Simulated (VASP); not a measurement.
Level of theory: PBE GGA, VASP's PBE PAW potentials (set 64) (plane waves; VASP).

The input files of a VASP run:

**POSCAR**
```
TlCl
1
    3.8400000000     0.0000000000     0.0000000000
    0.0000000000     3.8400000000     0.0000000000
    0.0000000000     0.0000000000     3.8400000000
Tl Cl
1 1
Direct
  0.0000000000   0.0000000000   0.0000000000
  0.5000000000   0.5000000000   0.5000000000
```

**KPOINTS**
```
Automatic mesh
0
Gamma
6 6 6
0 0 0
```

INCAR:
```
LCHARG  =  .FALSE.
SYSTEM  =  TlCl
ISIF  =  2   # forces and stress, cell fixed
GGA  =  PE
LASPH  =  .TRUE.   # aspherical one-centre terms
SIGMA  =  0.05   # width (eV)
LWAVE  =  .FALSE.
NELM  =  100   # most electronic steps
LREAL  =  .FALSE.
ENCUT  =  400   # plane-wave cut-off (eV)
ALGO  =  Normal   # blocked Davidson
ISMEAR  =  0   # Gaussian
LMAXMIX  =  4
PREC  =  Accurate
EDIFF  =  1E-6
NELECT  =  20.5
```

POTCAR, in this order: Tl_d Cl (PBE.64 set). Program: vasp_std.

The cell is charged, with a uniform compensating background. Unless said otherwise, spin-orbit coupling is left out, though it shifts the bands of the heavy elements here.

Estimate the energy per atom (σ→0), pressure, band gap (on the k-mesh).

The energy per atom (σ→0) is -1.607 eV/atom and the band gap (on the k-mesh) is none (metal, semimetal or under 0.01 eV). The pressure is 13.94 GPa.

OSZICAR:
```
...
DAV:   6    -0.322694753445E+01    0.35277E+00   -0.95040E-01   590   0.510E+00    0.298E+00
DAV:   7    -0.321769288044E+01    0.92547E-02   -0.15461E-01   578   0.205E+00    0.130E+00
DAV:   8    -0.321549020705E+01    0.22027E-02   -0.10671E-02   644   0.749E-01    0.244E-01
DAV:   9    -0.321519131867E+01    0.29889E-03   -0.13513E-03   638   0.255E-01    0.593E-02
DAV:  10    -0.321523865035E+01   -0.47332E-04   -0.19372E-04   608   0.805E-02    0.318E-02
DAV:  11    -0.321525777840E+01   -0.19128E-04   -0.27782E-05   578   0.519E-02    0.608E-03
DAV:  12    -0.321525762852E+01    0.14988E-06   -0.11230E-06   444   0.885E-03
   1 F= -.32152576E+01 E0= -.32144298E+01  d E =-.165573E-02
```

The compound is TlCl in the CsCl type structure. The cell was not relaxed at this level. The run is one of a series of settings (NELECT = 20.5 against the base run), some of them coarse on purpose. The neutral cell has 20 valence electrons, so this one holds half an electron too many. It partly fills the conduction band, which is why no gap is reported: neutral TlCl is an insulator. The energy and pressure of a charged bulk cell depend on the compensating background and the zero of the potential, and aren't those of neutral TlCl.
